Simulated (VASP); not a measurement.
A 71-atom supercell of ZnO (wurtzite) holds O vacancy in charge state +0. It is relaxed twice, with the total moment held at 0 and at 2 μB. Level of theory: PBE GGA, VASP's PBE PAW potentials (set 64) (plane waves; VASP 6.6.1). Numerical set-up: PREC = Normal, LREAL = Auto, ISYM = 0, EDIFF = 1E-5, 400 eV cut-off, 1×1×1 Γ-centred mesh, Gaussian smearing of 0.050 eV, potentials Zn O.

The supercell is sampled at Γ alone, which is coarse: total energies, pressure and levels can be off, energies of defects by several tenths of an eV.

Q: Which spin state lies lower, and by how much?

A: The state with 0 μB lies lower, by 1.39 eV.

The cell is a supercell with a defect, built from ZnO (wurtzite).
